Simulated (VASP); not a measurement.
# SrIr2: structure and properties in VASP, part 3 of 6

What structure and properties does rev-vdW-DF2 give SrIr2, and how near are they to the measured ones? The start is a cell from a database of measured crystal structures.

VASP 6.6.1; rev-vdW-DF2; plane waves and PAW (Sr_sv, Ir).

So far. Step 2 (Relaxing cell and atoms (rev-vdW-DF2)): It ends with forces that vanish by symmetry and a pressure of 0.02 GPa. The volume lies +0.3 % from that of the database's start. Step 3 (Single point with fields (rev-vdW-DF2)): In this run the pressure is 0.01 GPa, small enough to go on.

The database entry behind the starting cell differs from later determinations by our own check (an axis about 1.2 % short against later determinations), so it need not match the best structure at ambient conditions.

## Step 4: Bands along the symmetry lines (rev-vdW-DF2)

Levels along the symmetry lines show where the bands peak and cross; KPOINTS_OPT computes them in the converged potential.

File INCAR:

```
SYSTEM = SrIr2
PREC = Accurate
ENCUT = 400
EDIFF = 1E-06
NELM = 100
ISMEAR = 1
SIGMA = 0.2
LREAL = .FALSE.
ALGO = Normal
GGA = MK
AGGAC = 0
LUSE_VDW = .TRUE.
PARAM1 = 0.1234
PARAM2 = 0.711357
ZAB_VDW = -1.8867
LASPH = .TRUE.
NBANDS = 44
LORBIT = 11
LWAVE = .FALSE.
LCHARG = .FALSE.
KPAR = 4
```

File POSCAR:

```
SrIr2
1.0
    0.0000000000      3.8534166013      3.8534166013
    3.8534166013      0.0000000000      3.8534166013
    3.8534166013      3.8534166013      0.0000000000
Sr Ir
2 4
Direct
    0.0000000000      0.0000000000      0.0000000000
    0.2500000000      0.2500000000      0.2500000000
    0.6250000000      0.6250000000      0.6250000000
    0.1250000000      0.6250000000      0.6250000000
    0.6250000000      0.6250000000      0.1250000000
    0.6250000000      0.1250000000      0.6250000000
```

File KPOINTS:

```
Automatic mesh
0
Gamma
5 5 5
0 0 0
```

File KPOINTS_OPT:

```
Line mode
16
Line-mode
Reciprocal
  0.00000000   0.00000000   0.00000000 GAMMA
  0.50000000   0.00000000   0.50000000 X

  0.50000000   0.00000000   0.50000000 X
  0.50000000   0.25000000   0.75000000 W

  0.50000000   0.25000000   0.75000000 W
  0.37500000   0.37500000   0.75000000 K

  0.37500000   0.37500000   0.75000000 K
  0.00000000   0.00000000   0.00000000 GAMMA

  0.00000000   0.00000000   0.00000000 GAMMA
  0.50000000   0.50000000   0.50000000 L

  0.50000000   0.50000000   0.50000000 L
  0.62500000   0.25000000   0.62500000 U

  0.62500000   0.25000000   0.62500000 U
  0.50000000   0.25000000   0.75000000 W

  0.50000000   0.25000000   0.75000000 W
  0.50000000   0.50000000   0.50000000 L

  0.50000000   0.50000000   0.50000000 L
  0.37500000   0.37500000   0.75000000 K

  0.62500000   0.25000000   0.62500000 U
  0.50000000   0.00000000   0.50000000 X
```

The projector-augmented-wave data sets are Sr_sv and Ir (PBE family, release 64).

Launch:

```console
$ mpirun -np 4 vasp_std
```

Log:

```text
[banner, memory and clock lines left out]
running    4 mpi-ranks, on    1 nodes
 distrk:  each k-point on    1 cores,    4 groups
 distr:  one band on    1 cores,    1 groups

 POSCAR found type information on POSCAR SrIr
 POSCAR found :  2 types and       6 ions
 [... a notice as in an earlier step ...]

 [... a notice as in an earlier step ...]

 LDA part: xc-table for (Slater+PW92), standard interpolation
 POSCAR, INCAR and KPOINTS ok, starting setup
 FFT: planning ... GRIDC
 FFT: planning ... GRID_SOFT
 FFT: planning ... GRID
 WAVECAR not read
 entering main loop
       N       E                     dE             d eps       ncg     rms          rms(c)
DAV:   1     0.444662449871E+03    0.44466E+03   -0.21486E+04   880   0.101E+03
DAV:   2    -0.279815247152E+01   -0.44746E+03   -0.41425E+03   884   0.327E+02
DAV:   3    -0.302865232765E+02   -0.27488E+02   -0.26316E+02  1256   0.787E+01
DAV:   4    -0.318821445801E+02   -0.15956E+01   -0.15762E+01  1440   0.147E+01
DAV:   5    -0.318988663648E+02   -0.16722E-01   -0.16714E-01  1192   0.135E+00    0.579E+01
DAV:   6    -0.286965226467E+02    0.32023E+01   -0.13521E+01  1160   0.228E+01    0.148E+01
DAV:   7    -0.283324891786E+02    0.36403E+00   -0.14554E+00  1140   0.797E+00    0.105E+01
DAV:   8    -0.282515521340E+02    0.80937E-01   -0.13649E-01  1176   0.195E+00    0.398E+00
DAV:   9    -0.282447348320E+02    0.68173E-02   -0.23741E-02  1480   0.881E-01    0.520E-01
DAV:  10    -0.282446728877E+02    0.61944E-04   -0.12484E-03  1188   0.206E-01    0.152E-01
DAV:  11    -0.282447437545E+02   -0.70867E-04   -0.13087E-04  1104   0.601E-02    0.141E-01
DAV:  12    -0.282447329685E+02    0.10786E-04   -0.18199E-05  1320   0.247E-02    0.250E-02
DAV:  13    -0.282447336520E+02   -0.68355E-06   -0.99166E-07   712   0.614E-03
   1 F= -.28244734E+02 E0= -.28241913E+02  d E =-.846269E-02
 Start KPOINTS_OPT (optional k-point list driver)
k-point batch [1-10\160]
       N       E                     dE             ncg
DAV:   1     0.388261959667E+04    0.24760E+03      880
DAV:   2    -0.654930056097E+03   -0.45375E+04      884
DAV:   3    -0.931265129757E+03   -0.27634E+03     1216
DAV:   4    -0.944110974824E+03   -0.12846E+02     1432
DAV:   5    -0.944329304632E+03   -0.21833E+00     1248
DAV:   6    -0.944333814868E+03   -0.45102E-02     1268
DAV:   7    -0.944333975008E+03   -0.16014E-03     1408
DAV:   8    -0.944333976700E+03   -0.16917E-05     1012
DAV:   9    -0.944333976814E+03   -0.11397E-06      752
[...]
k-point batch [151-160\160]
       N       E                     dE             ncg
DAV:   1     0.383057263129E+04   -0.93584E+04      880
DAV:   2    -0.767615625839E+03   -0.45982E+04      896
DAV:   3    -0.103393851509E+04   -0.26632E+03     1248
DAV:   4    -0.104770239793E+04   -0.13764E+02     1456
DAV:   5    -0.104783019600E+04   -0.12780E+00     1096
DAV:   6    -0.104783341891E+04   -0.32229E-02     1328
DAV:   7    -0.104783350652E+04   -0.87611E-04     1196
DAV:   8    -0.104783350909E+04   -0.25731E-05     1128
DAV:   9    -0.104783350918E+04   -0.83347E-07      700
```

Wall time 1.7 min (4 MPI ranks of Intel Xeon 6975P-C (Granite Rapids), shared host); peak memory 1.9 GiB; 6.9 min of CPU time.

OUTCAR, selected parts (step 4):

```text
 Found     10 irreducible k-points:

   k-points           NKPTS =     10   k-points in BZ     NKDIM =     10   number of bands    NBANDS=     44

   NELECT =      56.0000    total number of electrons

 E-fermi :   5.9127

 k-point     1 :       0.0000    0.0000    0.0000
  band No.  band energies     occupation
    ...
     22       5.6545      2.06969
     23       5.6545      2.06969
     24       5.6545      2.06969
     25       5.7339      2.02062
     26       5.7339      2.02062
     27       6.8078     -0.00000
     28       6.8078     -0.00000
     29       7.2634     -0.00000
     30       7.3285     -0.00000
     31       7.3285     -0.00000
    ...

 k-point     2 :       0.2000    0.0000    0.0000
  band No.  band energies     occupation
    ...
     23       5.1749      2.00000
     24       5.6188      2.05799
     25       5.6752      2.07046
     26       5.6752      2.07046
     27       5.7641      1.94807
     28       6.3660     -0.00617
     29       6.3660     -0.00617
     30       7.3425     -0.00000
     31       7.6921     -0.00000
     32       7.6921     -0.00000
    ...

Total vdW correction in eV:      7.7893389

  Total        0.0058654      0.0058654      0.0058654      0.0000000     -0.0000000     -0.0000000
  in kB        0.0821189      0.0821189      0.0821189      0.0000000     -0.0000000     -0.0000000
  external PRESSURE =       0.0821189 kB  Pullay stress =       0.0000000 kB

 POSITION                                       TOTAL-FORCE (eV/Angst)
 -----------------------------------------------------------------------------------
      0.00000      0.00000      0.00000        -0.000000     -0.000000     -0.000000
      1.92671      1.92671      1.92671         0.000000      0.000000      0.000000
      4.81677      4.81677      4.81677         0.000000     -0.000000     -0.000000
      4.81677      2.89006      2.89006         0.000000     -0.000000     -0.000000
      2.89006      2.89006      4.81677         0.000000     -0.000000     -0.000000
      2.89006      4.81677      2.89006         0.000000     -0.000000     -0.000000
 -----------------------------------------------------------------------------------
    total drift:                                0.000000      0.000000      0.000000

  FREE ENERGIE OF THE ION-ELECTRON SYSTEM (eV)
  ---------------------------------------------------
  free  energy   TOTEN  =       -28.2447336520 eV

  energy  without entropy=      -28.2362709630  energy(sigma->0) =      -28.24191276

Total vdW correction in eV:      7.7892689

 total charge
# of ion       s       p       d       tot
------------------------------------------
    1        2.036   5.762   0.333   8.132
    2        2.036   5.762   0.333   8.132
    3        0.727   0.478   7.023   8.228
    4        0.727   0.478   7.023   8.228
    5        0.727   0.478   7.023   8.228
    6        0.727   0.478   7.023   8.228
--------------------------------------------------
tot          6.981  13.436  28.757  49.175

[... 8 parts as in an earlier step ...]

[... 5 further parts left out ...]
```

Spin-orbit coupling is off here; with elements this heavy it splits and shifts levels by tenths of an eV or more.

This step gave:

- bands: 44
- pressure: 0.008212 GPa

The electronic bands at the labelled points (eV, zero at the Fermi level; # counts the bands kept):

```
          point    #17    #18    #19    #20    #21    #22   #23   #24
              Γ  -0.18  -0.18   0.90   0.90   1.35   1.42  1.42  1.42
0.53 of the way  -0.75  -0.75  -0.25   0.26   0.26   0.44  1.19  2.15
              X  -1.56  -1.56  -0.29  -0.29  -0.17  -0.17  1.89  1.89
0.47 of the way  -1.28  -1.28  -0.49  -0.49   0.03   0.03  1.80  1.80
              W  -0.83  -0.83  -0.77  -0.77   0.29   0.29  1.56  1.56
0.47 of the way  -1.03  -0.92  -0.76  -0.60   0.11   0.35  1.37  1.96
              K  -1.31  -1.07  -0.69  -0.56  -0.01   0.30  1.30  2.33
0.47 of the way  -0.55  -0.42  -0.29   0.12   0.45   0.87  1.19  2.47
              Γ  -0.18  -0.18   0.90   0.90   1.35   1.42  1.42  1.42
0.53 of the way  -0.31  -0.27  -0.27   0.21   0.21   1.52  2.11  2.11
              L  -0.41  -0.41  -0.36   0.02   0.02   1.94  2.24  2.60
0.47 of the way  -0.66  -0.52  -0.46  -0.24   0.02   1.24  1.34  2.62
              U  -1.31  -1.07  -0.69  -0.56  -0.01   0.30  1.30  2.33
0.47 of the way  -1.07  -0.94  -0.75  -0.59   0.09   0.34  1.36  2.03
              W  -0.83  -0.83  -0.77  -0.77   0.29   0.29  1.56  1.56
0.47 of the way  -0.87  -0.57  -0.55  -0.47   0.03   0.87  1.37  2.31
              L  -0.41  -0.41  -0.36   0.02   0.02   1.94  2.24  2.60
0.47 of the way  -0.66  -0.52  -0.46  -0.24   0.02   1.24  1.34  2.62
              K  -1.31  -1.07  -0.69  -0.56  -0.01   0.30  1.30  2.33
      jump to U  -1.31  -1.07  -0.69  -0.56  -0.01   0.30  1.30  2.33
0.47 of the way  -1.48  -1.36  -0.46  -0.41  -0.12   0.04  1.67  2.03
              X  -1.56  -1.56  -0.29  -0.29  -0.17  -0.17  1.89  1.89
```

Of the projections kept (Sr, Ir), the largest for each band there; the rest of the weight can lie on other orbitals:

| point | #17 | #18 | #19 | #20 | #21 | #22 | #23 | #24 |
| --- | --- | --- | --- | --- | --- | --- | --- | --- |
| Γ | Ir 0.98 | Ir 0.98 | Sr 0.52 | Sr 0.52 | Ir 0.99 | Ir 0.66 | Ir 0.66 | Ir 0.66 |
| X | Ir 0.94 | Ir 0.94 | Ir 0.99 | Ir 0.99 | Ir 0.99 | Ir 0.99 | Ir 0.71 | Ir 0.71 |
| W | Ir 0.97 | Ir 0.97 | Ir 0.94 | Ir 0.94 | Ir 1.00 | Ir 1.00 | Ir 0.93 | Ir 0.93 |
| K | Ir 0.97 | Ir 0.95 | Ir 0.98 | Ir 0.97 | Ir 1.00 | Ir 1.00 | Ir 0.95 | Ir 0.72 |
| Γ | Ir 0.98 | Ir 0.98 | Sr 0.52 | Sr 0.52 | Ir 0.99 | Ir 0.66 | Ir 0.66 | Ir 0.66 |
| L | Ir 0.99 | Ir 0.99 | Ir 1.00 | Ir 1.00 | Ir 1.00 | Ir 0.87 | Ir 1.00 | Ir 0.59 |

There is no gap at this level.

## Step 5: Density of states (rev-vdW-DF2)

A density of states needs more k-points than a total energy; ISMEAR = -5 takes tetrahedra, and LORBIT projects the states on the PAW spheres. The mesh is finer than in the run before.

Edit INCAR of step 4 so:

```diff
@@ -5,3 +5,3 @@
 NELM = 100
-ISMEAR = 1
+ISMEAR = -5
 SIGMA = 0.2
@@ -21 +21,2 @@
 KPAR = 4
+NEDOS = 2001
```

POSCAR is that of step 4.

File KPOINTS:

```
Automatic mesh
0
Gamma
8 8 8
0 0 0
```

Launch:

```console
$ mpirun -np 4 vasp_std
```

Log:

```text
[... set-up lines as in an earlier step ...]
 entering main loop
       N       E                     dE             d eps       ncg     rms          rms(c)
DAV:   1     0.444176416815E+03    0.44418E+03   -0.21343E+04  2552   0.101E+03
DAV:   2    -0.275202204777E+01   -0.44693E+03   -0.41485E+03  2564   0.327E+02
DAV:   3    -0.302769418196E+02   -0.27525E+02   -0.26304E+02  3584   0.789E+01
DAV:   4    -0.318769154217E+02   -0.16000E+01   -0.15808E+01  4240   0.151E+01
DAV:   5    -0.318924390482E+02   -0.15524E-01   -0.15469E-01  3384   0.136E+00    0.580E+01
DAV:   6    -0.286852017092E+02    0.32072E+01   -0.13436E+01  3380   0.227E+01    0.150E+01
DAV:   7    -0.283385845584E+02    0.34662E+00   -0.13238E+00  3276   0.760E+00    0.101E+01
DAV:   8    -0.282663113890E+02    0.72273E-01   -0.12623E-01  3344   0.178E+00    0.399E+00
DAV:   9    -0.282596893672E+02    0.66220E-02   -0.23831E-02  4380   0.896E-01    0.491E-01
DAV:  10    -0.282595872602E+02    0.10211E-03   -0.14364E-03  3500   0.224E-01    0.154E-01
DAV:  11    -0.282596647915E+02   -0.77531E-04   -0.14341E-04  3180   0.628E-02    0.148E-01
DAV:  12    -0.282596454352E+02    0.19356E-04   -0.20278E-05  3676   0.261E-02    0.318E-02
DAV:  13    -0.282596458346E+02   -0.39941E-06   -0.12735E-06  2068   0.642E-03
   1 F= -.28259646E+02 E0= -.28259646E+02  d E =0.000000E+00
 -----------------------------------------------------------------------------
|                                                                             |
|           W    W    AA    RRRRR   N    N  II  N    N   GGGG   !!!           |
|           W    W   A  A   R    R  NN   N  II  NN   N  G    G  !!!           |
|           W    W  A    A  R    R  N N  N  II  N N  N  G       !!!           |
|           W WW W  AAAAAA  RRRRR   N  N N  II  N  N N  G  GGG   !            |
|           WW  WW  A    A  R   R   N   NN  II  N   NN  G    G                |
|           W    W  A    A  R    R  N    N  II  N    N   GGGG   !!!           |
|                                                                             |
|     Tetrahedron method does not include variations of the Fermi             |
|     occupations, so forces and stress will be inaccurate. We suggest        |
|     using a different smearing scheme ISMEAR = 1 or 2 for metals in         |
|     relaxations.                                                            |
|                                                                             |
 -----------------------------------------------------------------------------
```

It took 57 s on 4 MPI ranks; peak memory 2.1 GiB; 3.7 min of CPU time.

From OUTCAR (step 5):

```text
   k-points           NKPTS =     29   k-points in BZ     NKDIM =     29   number of bands    NBANDS=     44

   NELECT =      56.0000    total number of electrons

 E-fermi :   5.9221

 k-point     1 :       0.0000    0.0000    0.0000
  band No.  band energies     occupation
    ...
     22       5.6467      2.00000
     23       5.6467      2.00000
     24       5.6467      2.00000
     25       5.7253      2.00000
     26       5.7253      2.00000
     27       6.8121      0.00000
     28       6.8121      0.00000
     29       7.2496      0.00000
     30       7.3292      0.00000
     31       7.3292      0.00000
    ...

Total vdW correction in eV:      7.7876485

  Total       -0.0437115     -0.0437115     -0.0437115      0.0000000      0.0000000      0.0000000
  in kB       -0.6119823     -0.6119823     -0.6119823      0.0000000      0.0000000      0.0000000
  external PRESSURE =      -0.6119823 kB  Pullay stress =       0.0000000 kB

 POSITION                                       TOTAL-FORCE (eV/Angst)
 -----------------------------------------------------------------------------------
      0.00000      0.00000      0.00000        -0.000000     -0.000000     -0.000000
      1.92671      1.92671      1.92671         0.000000      0.000000      0.000000
      4.81677      4.81677      4.81677        -0.000000     -0.000000     -0.000000
      4.81677      2.89006      2.89006        -0.000000     -0.000000     -0.000000
      2.89006      2.89006      4.81677        -0.000000     -0.000000     -0.000000
      2.89006      4.81677      2.89006        -0.000000     -0.000000     -0.000000
 -----------------------------------------------------------------------------------
    total drift:                                0.000000      0.000000      0.000000

  FREE ENERGIE OF THE ION-ELECTRON SYSTEM (eV)
  ---------------------------------------------------
  free  energy   TOTEN  =       -28.2596458346 eV

  energy  without entropy=      -28.2596458346  energy(sigma->0) =      -28.25964583

Total vdW correction in eV:      7.7875967

[... 7 parts as in an earlier step ...]

[... 9 further parts left out ...]
```

With tetrahedra the forces and stress of a metal are not exact derivatives of the energy.

This step gave:

* irreducible k-points: 29
* free energy (TOTEN): -28.26 eV
* Fermi energy: 5.922 eV
* pressure: -0.06120 GPa
* DOS at the Fermi level: 9.422 states/eV/cell

The density of states has structure finer than the step of the table below, so its rows give means over 0.5 eV, whole bins alone (the curve runs from -12.0 to 2.18 eV). Peaks (eV: height): total -3.52: 11.2, -3.23: 14.4, -2.87: 12.6, -0.49: 14.9; Ir d -3.23: 10.6, -2.87: 9.21, -0.49: 12.5, 0.02: 9.26; Ir p -2.87: 0.591, -2.29: 0.621, -2.00: 0.702, 1.32: 1.20; Ir s -6.70: 0.701, -4.96: 1.05, -3.88: 0.930, -3.59: 0.583; Sr d -3.23: 0.241, -2.87: 0.230, -0.56: 0.242, 1.24: 0.365.

States under -12.0 eV and over 2.2 eV are left out. Table of density of states by energy, zero at the Fermi level; means over each step; values in states/eV/cell:

```csv
energy (eV),total,Ir d,Ir p,Ir s,Sr d,Sr p,Sr s
-8.5,0,0,0,0,0,0,0
-8.0,0.0930,0.0233,0.00111,0.0507,0,4.4e-4,0.00126
-7.5,0.436,0.119,0.0127,0.225,2.5e-4,0.00424,0.00449
-7.0,0.875,0.271,0.0422,0.416,0.00165,0.0128,0.00501
-6.5,1.43,0.483,0.0925,0.632,0.00549,0.0237,0.00345
-6.0,1.05,0.353,0.0858,0.437,0.00687,0.0166,0.00122
-5.5,0.370,0.134,0.0314,0.139,0.00446,0.00496,2.7e-4
-5.0,3.49,1.92,0.157,0.782,0.0502,0.0229,0.0137
-4.5,4.39,2.83,0.143,0.599,0.0517,0.0269,0.0350
-4.0,6.36,4.31,0.282,0.531,0.0621,0.0566,0.0666
-3.5,8.28,6.09,0.254,0.364,0.109,0.0916,0.0693
-3.0,9.68,7.06,0.444,0.322,0.155,0.130,0.0513
-2.5,7.89,5.54,0.408,0.335,0.177,0.126,0.0167
-2.0,7.74,5.25,0.552,0.304,0.167,0.123,0.0347
-1.5,7.93,5.59,0.509,0.241,0.194,0.119,0.0199
-1.0,6.58,4.85,0.336,0.205,0.150,0.0932,0.0102
-0.5,11.1,9.24,0.372,0.142,0.174,0.0577,0.00553
0.0,5.56,4.76,0.267,0.0424,0.0593,0.0105,0.00120
0.5,2.36,1.76,0.249,0.0225,0.0560,0.00933,0.00251
1.0,3.07,1.71,0.503,0.0511,0.149,0.0304,0.0353
1.5,3.58,1.83,0.611,0.0582,0.203,0.0473,0.0535
```

The finer mesh and the other smearing move the Fermi level by +0.01 eV from the 5×5×5 run, a small shift, which tests the Fermi level alone. Of the states within 0.3 eV of the Fermi level, the largest shares in the PAW spheres are Ir d 86 %. The rest lies in smaller channels or between the spheres.

[end of part 3 of 6]

[Lines on the potential files, build, host, timing and source positions are cut from VASP's logs without a mark.]

[Logs are printed without paths, hosts, clocks, repeated set-up lines and the standing remarks that a program may print on its own settings, such as how far it seeks lower states.]

[Hosts, paths, dates, database ids (printed as entryN), source tags and the programs' standing remarks are cut or masked in the printed files.]

[A measured line is paired with the nearest computed mode of its activity, which favours agreement.]

[In band tables of VASP the shares of atoms and orbitals are scaled to a sum of 1 inside the atoms' spheres.]
